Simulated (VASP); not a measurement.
Calculation: PBE GGA, VASP's PBE PAW potentials (set 64) (plane waves; VASP).

The input files of a VASP run:

KPOINTS:
```
Automatic mesh
0
gamma
1 1 1
0 0 0
```

**POSCAR**
```
Ga32As31O
1
   11.5222104216     0.0000000000     0.0000000000
    0.0000000000    11.5222104216     0.0000000000
    0.0000000000     0.0000000000    11.5222104216
Ga As O
32 31 1
Direct
  0.5015264930   0.0024454093   0.0023697761
  0.7504224513   0.2490563941   0.0010544089
  0.7505151752   0.0010648227   0.2490689695
  0.9998599251   0.0001826960   0.0002183314
  0.2522580207   0.2516023146   0.0023708424
  0.4990581698   0.5006720018   0.0008878390
  0.7484745160   0.7476664988   0.0021317656
  0.2521607141   0.0022198447   0.2515457215
  0.5159266310   0.2664229293   0.2666795223
  0.7331008567   0.4832659958   0.2658573326
  0.4990027841   0.0008456582   0.5006951814
  0.7327579720   0.2654883491   0.4832147273
  0.7484448165   0.0020395392   0.7478257389
  0.9975501597   0.4984310045   0.0021566368
  0.2501149343   0.7499462988   0.0002065394
  0.9988456700   0.2493329408   0.2493383514
  0.2507827319   0.5006732846   0.2490832468
  0.4992517488   0.7491358548   0.2492352712
  0.9975630554   0.0022295242   0.4984801898
  0.2507936932   0.2491487711   0.5006886819
  0.5153489411   0.4835840284   0.4835609475
  0.7505524412   0.7486579205   0.5005490131
  0.2501092222   0.0002135988   0.7499304707
  0.4991950691   0.2493942437   0.7490407072
  0.7505875360   0.5004100790   0.7484605944
  0.9974395676   0.7476197443   0.2516114821
  0.9984303675   0.5004170087   0.5006103553
  0.2519462561   0.7477390775   0.4983992950
  0.9973831520   0.2516309188   0.7474782572
  0.2519571162   0.4985137063   0.7478008481
  0.5016163971   0.7476832341   0.7476607908
  0.9997859350   0.7497843486   0.7498768618
  0.6243253242   0.1305973245   0.1305961048
  0.8695518690   0.3752853722   0.1302213755
  0.8695876082   0.1302232644   0.3752269029
  0.1255642843   0.1253617500   0.1253273551
  0.3803255851   0.3746896431   0.1303714478
  0.6251922772   0.6196837840   0.1301711241
  0.8746718910   0.8744841135   0.1252049937
  0.3802393574   0.1303094914   0.3746786969
  0.8691497247   0.6191675535   0.3742053715
  0.6250574240   0.1300509870   0.6198231691
  0.8689634512   0.3739730800   0.6189423821
  0.8747078507   0.1252763318   0.8744539959
  0.1243272977   0.6247828004   0.1252030353
  0.3752934362   0.8756697232   0.1252634709
  0.1249972745   0.3750466348   0.3749847071
  0.3800229660   0.6198639871   0.3750520276
  0.6250325220   0.8750881115   0.3749891228
  0.1243662271   0.1252450520   0.6247655739
  0.3800596710   0.3753503150   0.6197399621
  0.6242878133   0.6193662339   0.6193048764
  0.8746962070   0.8754103154   0.6246763058
  0.3752601152   0.1253775231   0.8755928029
  0.6250348099   0.3750583764   0.8750386345
  0.8746246534   0.6246249011   0.8752871315
  0.1248598770   0.8750331702   0.3750342355
  0.1252672039   0.6246479865   0.6246337314
  0.3751398660   0.8743848187   0.6247511605
  0.1248889249   0.3749658278   0.8749758958
  0.3752123358   0.6247997633   0.8743847467
  0.6250166830   0.8750285590   0.8750503273
  0.1249897199   0.8750452636   0.8749969804
  0.6240542293   0.3743919010   0.3749836542
```

### INCAR
```
ALGO = Fast
EDIFF = 1E-6
ENCUT = 400
GGA = PE
ISMEAR = 0
ISPIN = 2
ISYM = 0
LASPH = .TRUE.
LCHARG = .FALSE.
LHYPERFINE = .TRUE.
LMAXMIX = 4
LORBIT = 11
LREAL = Auto
LWAVE = .TRUE.
MAGMOM = 64*0.0156
NELECT = 255.0
NELM = 100
NELMIN = 4
NUPDOWN = 1
PREC = Normal
SIGMA = 0.05
SYSTEM = Ga32As31O
```

POTCAR, in this order: Ga As O (PBE.64 set). Program: vasp_gam. Read from the step before: WAVECAR.

The run wrote:

OSZICAR:
```
       N       E                     dE             d eps       ncg     rms          rms(c)
DAV:   1    -0.265573026173E+03   -0.26557E+03   -0.47951E-05   800   0.212E-02    0.723E-03
RMM:   2    -0.265573017096E+03    0.90762E-05   -0.21274E-05   711   0.726E-03    0.277E-03
RMM:   3    -0.265573016164E+03    0.93192E-06   -0.16615E-05   634   0.452E-03    0.177E-03
RMM:   4    -0.265573016262E+03   -0.97334E-07   -0.18726E-06   520   0.217E-03
   1 F= -.26557302E+03 E0= -.26553449E+03  d E =-.770539E-01  mag=     1.0000
```

**OUTCAR**
```
------------------------ aborting loop because EDIFF is reached ----------------------------------------
  FORCE on cell =-STRESS in cart. coord.  units (eV):
  Direction    XX          YY          ZZ          XY          YZ          ZX
  --------------------------------------------------------------------------------------
  Total      -16.4350410    -16.4548810    -16.4352642      0.0294025     -0.2215642     -0.1422750
  in kB      -17.2136896    -17.2344696    -17.2139234      0.0307955     -0.2320613     -0.1490157
  external PRESSURE =     -17.2206942 kB  Pullay stress =       0.0000000 kB
  volume of cell :     1529.70
      direct lattice vectors                 reciprocal lattice vectors
    11.522210422  0.000000000  0.000000000     0.086788903  0.000000000  0.000000000
     0.000000000 11.522210422  0.000000000     0.000000000  0.086788903  0.000000000
     0.000000000  0.000000000 11.522210422     0.000000000  0.000000000  0.086788903
 POSITION                                       TOTAL-FORCE (eV/Angst)
 -----------------------------------------------------------------------------------
      5.77869      0.02818      0.02731         0.001265      0.000710     -0.000965
      8.64653      2.86968      0.01215         0.009281     -0.001173     -0.003887
      8.64759      0.01227      2.86983         0.002508     -0.008373     -0.000328
     11.52060      0.00211      0.00252        -0.015814      0.016626      0.012646
      2.90657      2.89901      0.02732        -0.004787      0.001235     -0.002036
      5.75025      5.76885      0.01023        -0.001814      0.005459     -0.007356
      8.62408      8.61477      0.02456        -0.002716     -0.003783      0.001223
      2.90545      0.02558      2.89836        -0.003174      0.001723      0.003462
      5.94462      3.06978      3.07274        -0.004977     -0.004033     -0.004986
      8.44694      5.56829      3.06326        -0.001630      0.005003      0.001726
      5.74962      0.00974      5.76912        -0.001581     -0.011006      0.004670
      8.44299      3.05901      5.56770         0.001942      0.007283      0.000171
      8.62374      0.02350      8.61661         0.000935      0.009456     -0.008513
     11.49398      5.74303      0.02485        -0.003452      0.003150     -0.001550
      2.88188      8.64104      0.00238         0.011440     -0.016210      0.012562
     11.50891      2.87287      2.87293         0.003140     -0.005829     -0.007156
      2.88957      5.76886      2.86999        -0.011063      0.004096     -0.002788
      5.75248      8.63170      2.87174        -0.001696      0.001214     -0.001527
     11.49413      0.02569      5.74359        -0.004786     -0.000043      0.003241
      2.88970      2.87074      5.76904        -0.007889     -0.001122      0.005305
      5.93796      5.57196      5.57169         0.012695     -0.002335     -0.009906
      8.64802      8.62619      5.76743         0.003219      0.000128      0.004803
      2.88181      0.00246      8.64086         0.012254      0.012758     -0.013516
      5.75183      2.87357      8.63060        -0.006507     -0.003653      0.005849
      8.64843      5.76583      8.62392        -0.000068      0.005791      0.009448
     11.49271      8.61423      2.89912        -0.007617     -0.004224      0.004289
     11.50412      5.76591      5.76814         0.007625      0.008288      0.004905
      2.90298      8.61561      5.74266         0.004853     -0.008180      0.006042
     11.49206      2.89934      8.61260        -0.007282      0.004745     -0.001319
      2.90310      5.74398      8.61632         0.010346     -0.003530     -0.013182
      5.77973      8.61496      8.61470        -0.000901     -0.004832     -0.001869
     11.51974      8.63917      8.64024        -0.015352     -0.012106     -0.015075
      7.19361      1.50477      1.50476         0.001487     -0.000672     -0.000720
     10.01916      4.32412      1.50044        -0.001365      0.000250      0.005608
     10.01957      1.50046      4.32344        -0.003153      0.005637     -0.000236
      1.44678      1.44444      1.44405         0.002115     -0.003659     -0.001542
      4.38219      4.31725      1.50217         0.003508     -0.003408      0.002505
      7.20360      7.14013      1.49986         0.001866     -0.001350      0.008063
     10.07815     10.07599      1.44264         0.005256     -0.008182      0.000641
      4.38120      1.50145      4.31713        -0.000660      0.000644     -0.003050
     10.01453      7.13418      4.31167         0.004556      0.005021      0.003526
      7.20204      1.49847      7.14173         0.002313      0.007385     -0.005244
     10.01238      4.30900      7.13158         0.004126      0.007877      0.006373
     10.07857      1.44346     10.07564         0.001878     -0.002159     -0.004525
      1.43253      7.19888      1.44262        -0.004884      0.003695     -0.001811
      4.32421     10.08965      1.44331        -0.002166      0.002410     -0.002694
      1.44024      4.32137      4.32065        -0.003360     -0.000099      0.002369
      4.37870      7.14220      4.32143         0.012136     -0.006824      0.007256
      7.20176     10.08295      4.32070         0.001222     -0.004550      0.000880
      1.43297      1.44310      7.19868        -0.004604      0.001160      0.001645
      4.37913      4.32487      7.14077         0.001605      0.001406     -0.001506
      7.19318      7.13647      7.13576        -0.003586      0.002945      0.003561
     10.07843     10.08666      7.19765        -0.003323      0.004316     -0.001213
      4.32383      1.44463     10.08876         0.000801     -0.003550      0.002795
      7.20178      4.32150     10.08238         0.001041     -0.000628     -0.007994
     10.07761      7.19706     10.08524        -0.000184     -0.003046      0.010070
      1.43866     10.08232      4.32122        -0.002006     -0.002382     -0.009307
      1.44336      7.19733      7.19716         0.009841     -0.002096     -0.001833
      4.32244     10.07485      7.19851         0.000874     -0.005705      0.003525
      1.43900      4.32044     10.08166        -0.002541     -0.003526     -0.000008
      4.32328      7.19907     10.07485        -0.001783      0.003610     -0.002489
      7.20157     10.08226     10.08251        -0.010427     -0.002481      0.002645
      1.44016     10.08246     10.08190         0.002386     -0.000222      0.002971
      7.19048      4.31382      4.32064         0.008637      0.010953     -0.004645
 -----------------------------------------------------------------------------------
    total drift:                               -0.064899     -0.059534     -0.064714
  FREE ENERGIE OF THE ION-ELECTRON SYSTEM (eV)
  ---------------------------------------------------
  free  energy   TOTEN  =      -265.5730162618 eV

  energy  without entropy=     -265.4959623413  energy(sigma->0) =     -265.53448930

 total charge

# of ion       s       p       d       tot
------------------------------------------
    1        1.086   1.084   0.114   2.284
    2        1.065   1.123   0.120   2.308
    3        1.065   1.124   0.120   2.308
    4        1.071   1.111   0.118   2.300
    5        1.086   1.084   0.114   2.284
    6        1.065   1.124   0.120   2.308
    7        1.086   1.084   0.114   2.284
    8        1.086   1.084   0.114   2.285
    9        1.075   0.938   0.123   2.136
   10        1.078   0.931   0.120   2.129
   11        1.065   1.124   0.120   2.309
   12        1.077   0.934   0.121   2.132
   13        1.086   1.084   0.114   2.284
   14        1.086   1.084   0.114   2.284
   15        1.071   1.111   0.118   2.300
   16        1.065   1.123   0.119   2.308
   17        1.065   1.124   0.120   2.309
   18        1.065   1.123   0.120   2.308
   19        1.086   1.084   0.114   2.284
   20        1.065   1.123   0.120   2.308
...
```
(Selected blocks of OUTCAR.)

### OUTCAR
```
 val. band max:        2.1684260696   @ k =   0.0000   0.0000   0.0000

 cond. band min:       2.1904946009   @ k =   0.0000   0.0000   0.0000


 Fermi energy:         2.1817578305

 spin component 1

 k-point     1 :       0.0000    0.0000    0.0000
  band No.  band energies     occupation
      1     -16.4670      1.00000
      2      -9.9840      1.00000
      3      -9.2332      1.00000
      4      -9.2327      1.00000
      5      -9.2315      1.00000
      6      -9.2014      1.00000
      7      -9.2011      1.00000
      8      -9.1341      1.00000
      9      -8.6655      1.00000
     10      -8.6651      1.00000
     11      -8.6647      1.00000
     12      -8.6245      1.00000
     13      -8.6242      1.00000
     14      -8.6235      1.00000
     15      -8.6125      1.00000
     16      -8.6113      1.00000
     17      -8.6107      1.00000
     18      -8.5990      1.00000
     19      -8.5980      1.00000
     20      -8.5530      1.00000
     21      -8.5476      1.00000
     22      -8.5469      1.00000
     23      -8.5465      1.00000
     24      -8.1760      1.00000
     25      -7.9067      1.00000
     26      -7.9063      1.00000
     27      -7.8815      1.00000
     28      -7.8715      1.00000
     29      -7.8712      1.00000
     30      -7.8705      1.00000
     31      -7.8567      1.00000
     32      -7.8564      1.00000
     33      -4.3550      1.00000
     34      -4.3494      1.00000
     35      -4.3436      1.00000
     36      -4.1703      1.00000
     37      -4.1701      1.00000
     38      -4.1692      1.00000
     39      -4.0644      1.00000
     40      -4.0619      1.00000
     41      -4.0616      1.00000
     42      -4.0390      1.00000
     43      -4.0381      1.00000
     44      -4.0376      1.00000
     45      -4.0330      1.00000
     46      -3.6209      1.00000
     47      -3.4027      1.00000
     48      -3.4001      1.00000
     49      -3.3964      1.00000
...
```

At this cut-off the stress carries a Pulay error, which pulls relaxed volumes low. The cell is charged, with a uniform compensating background.  The supercell is sampled at Γ alone, which is coarse: total energies, pressure and levels can be off, energies of defects by several tenths of an eV.

The cell is a supercell with a defect, built from GaAs (zinc blende): O_As, charge +2. The second missing electron leaves a hole spread over the host's valence band, not one bound to the oxygen. The printed band edges (2.168 and 2.190 eV) belong to opposite spins, so their difference isn't the gap of GaAs.
